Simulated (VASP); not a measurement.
OSZICAR of a VASP run on FePt (L1_0):

File OSZICAR:
```
       N       E                     dE             d eps       ncg     rms          rms(c)
DAV:   1     0.906604527480E+02    0.90660E+02   -0.86703E+03 13520   0.132E+03
DAV:   2    -0.129194736619E+02   -0.10358E+03   -0.92754E+02 13261   0.254E+02
DAV:   3    -0.159823815555E+02   -0.30629E+01   -0.29719E+01 16285   0.531E+01
DAV:   4    -0.160135900902E+02   -0.31209E-01   -0.31199E-01 14920   0.457E+00
DAV:   5    -0.160144366594E+02   -0.84657E-03   -0.84656E-03 17341   0.852E-01    0.185E+01
DAV:   6    -0.164980172768E+02   -0.48358E+00   -0.10482E+01 13901   0.753E+01    0.194E+01
DAV:   7    -0.148840048695E+02    0.16140E+01   -0.75839E+00 16480   0.755E+01    0.982E+00
DAV:   8    -0.147681473407E+02    0.11586E+00   -0.47266E-01 16309   0.116E+01    0.450E+00
DAV:   9    -0.146904242609E+02    0.77723E-01   -0.13719E-01 18893   0.806E+00    0.203E+00
DAV:  10    -0.146800637519E+02    0.10361E-01   -0.31740E-02 19946   0.348E+00    0.656E-01
DAV:  11    -0.146799310295E+02    0.13272E-03   -0.21461E-03 16848   0.679E-01    0.252E-01
DAV:  12    -0.146798343331E+02    0.96696E-04   -0.17007E-04 19384   0.247E-01    0.765E-02
DAV:  13    -0.146798392397E+02   -0.49066E-05   -0.42014E-05 17892   0.111E-01    0.408E-02
DAV:  14    -0.146798364093E+02    0.28303E-05   -0.78631E-06 16862   0.682E-02    0.117E-02
DAV:  15    -0.146798366693E+02   -0.25995E-06   -0.15738E-06  8774   0.305E-02
   1 F= -.11455977E+02 E0= -.11455965E+02  d E =-.114560E+02  mag=     3.1567
```

### Question
Which electronic solver shows in the log?

### Answer
It is blocked Davidson (ALGO = Normal, or the opening steps of other solvers). The INCAR had ALGO = Normal.

### Question
How was spin treated?

### Answer
Collinear spin (ISPIN = 2): the summary line carries one mag value, 3.16 μB in the cell.

### Question
Can the final energy be trusted as converged?

### Answer
Self-consistency was reached. It stopped with EDIFF = 1E-6, NELM = 100, NSW = 40 and EDIFFG = -0.02 after 1 ionic step (PBE GGA, plane waves, VASP's PBE PAW potentials (set 64)).

The compound is FePt in the L1_0 structure. This run relaxes the cell under an external pressure of 20 GPa (PSTRESS = 200), from a cell already relaxed at that pressure. The F and E0 of the summary line therefore include the pressure–volume term: -11.456 eV is an enthalpy, while the energy itself is the -14.680 eV of the last electronic step.
